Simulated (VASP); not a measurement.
Output of a VASP run:

### OSZICAR
```
       N       E                     dE             d eps       ncg     rms          rms(c)
DAV:   1     0.135073879285E+04    0.13507E+04   -0.48871E+04  2080   0.185E+03
DAV:   2     0.618269539982E+01   -0.13446E+04   -0.13253E+04  2048   0.643E+02
DAV:   3    -0.812244318794E+02   -0.87407E+02   -0.85201E+02  2642   0.174E+02
DAV:   4    -0.837838602566E+02   -0.25594E+01   -0.25294E+01  2528   0.285E+01
DAV:   5    -0.838280432453E+02   -0.44183E-01   -0.44077E-01  2504   0.387E+00    0.551E+01
DAV:   6    -0.738697732294E+02    0.99583E+01   -0.78538E+01  2314   0.531E+01    0.674E+00
DAV:   7    -0.735023787337E+02    0.36739E+00   -0.34183E+00  2394   0.114E+01    0.654E+00
DAV:   8    -0.734046636027E+02    0.97715E-01   -0.41511E-01  2447   0.237E+00    0.679E-01
DAV:   9    -0.734004232609E+02    0.42403E-02   -0.20464E-02  2560   0.655E-01    0.490E-01
DAV:  10    -0.733993953072E+02    0.10280E-02   -0.34130E-03  2669   0.371E-01    0.139E-01
DAV:  11    -0.733994151759E+02   -0.19869E-04   -0.13227E-04  2440   0.834E-02    0.514E-02
DAV:  12    -0.733994055331E+02    0.96428E-05   -0.52117E-05  2464   0.390E-02    0.216E-02
DAV:  13    -0.733994054493E+02    0.83846E-07   -0.15514E-05  1904   0.163E-02    0.388E-03
DAV:  14    -0.733994053538E+02    0.95455E-07   -0.30260E-07  1464   0.319E-03
   1 F= -.73399405E+02 E0= -.73396689E+02  d E =-.733994E+02
```

**OUTCAR**
```
------------------------ aborting loop because EDIFF is reached ----------------------------------------
  FORCE on cell =-STRESS in cart. coord.  units (eV):
  Direction    XX          YY          ZZ          XY          YZ          ZX
  --------------------------------------------------------------------------------------
  Total       -0.0145804     -0.0145804     -0.0145804     -0.0000000     -0.0000000      0.0000000
  in kB       -0.2321440     -0.2321440     -0.2321440     -0.0000000     -0.0000000      0.0000000
  external PRESSURE =      -0.2321440 kB  Pullay stress =       0.0000000 kB
  volume of cell :      100.63
      direct lattice vectors                 reciprocal lattice vectors
     4.651295970  0.000000000  0.000000000     0.214993844  0.000000000  0.000000000
     0.000000000  4.651295970  0.000000000     0.000000000  0.214993844  0.000000000
     0.000000000  0.000000000  4.651295970     0.000000000  0.000000000  0.214993844
  FREE ENERGIE OF THE ION-ELECTRON SYSTEM (eV)
  ---------------------------------------------------
  free  energy   TOTEN  =       -73.3994053538 eV

  energy  without entropy=      -73.3912548883  energy(sigma->0) =      -73.39668853

 reached required accuracy - stopping structural energy minimisation
```
(Selected blocks of OUTCAR.)

File POSCAR:
```
V3Si
1
    4.6512959704    -0.0000000000     0.0000000000
   -0.0000000000     4.6512959704    -0.0000000000
    0.0000000000    -0.0000000000     4.6512959704
V Si
6 2
Direct
  0.2500000000   0.0000000000   0.5000000000
  0.5000000000   0.2500000000   0.0000000000
  0.5000000000   0.7500000000   0.0000000000
  0.7500000000   0.0000000000   0.5000000000
  0.0000000000   0.5000000000   0.7500000000
  0.0000000000   0.5000000000   0.2500000000
  0.5000000000   0.5000000000   0.5000000000
  0.0000000000   0.0000000000   0.0000000000
```

Problem. Write an INCAR and KPOINTS that could have produced this output.

Solution. This is not unique; one that fits is the input of the run itself, PBEsol GGA, plane waves, VASP's PBE PAW potentials (set 64).

### KPOINTS
```
kpoints
0
Gamma
7 7 7
0 0 0
```

INCAR:
```
ALGO  =  Normal
EDIFF  =  1E-6
EDIFFG  =  -0.02
ENCUT  =  500
GGA  =  PS
IBRION  =  2
ISIF  =  3
ISMEAR  =  1
LASPH  =  .TRUE.
LCHARG  =  .FALSE.
LMAXMIX  =  4
LREAL  =  .FALSE.
LWAVE  =  .FALSE.
NELM  =  100
NSW  =  40
PREC  =  Accurate
SIGMA  =  0.1
SYSTEM  =  V3Si
```

POTCAR, in this order: V_sv Si (PBE.64 set). Program: vasp_std.

The compound is V3Si in the A15 structure. It was relaxed first. The run is not spin-polarised, so no magnetic state was tried.
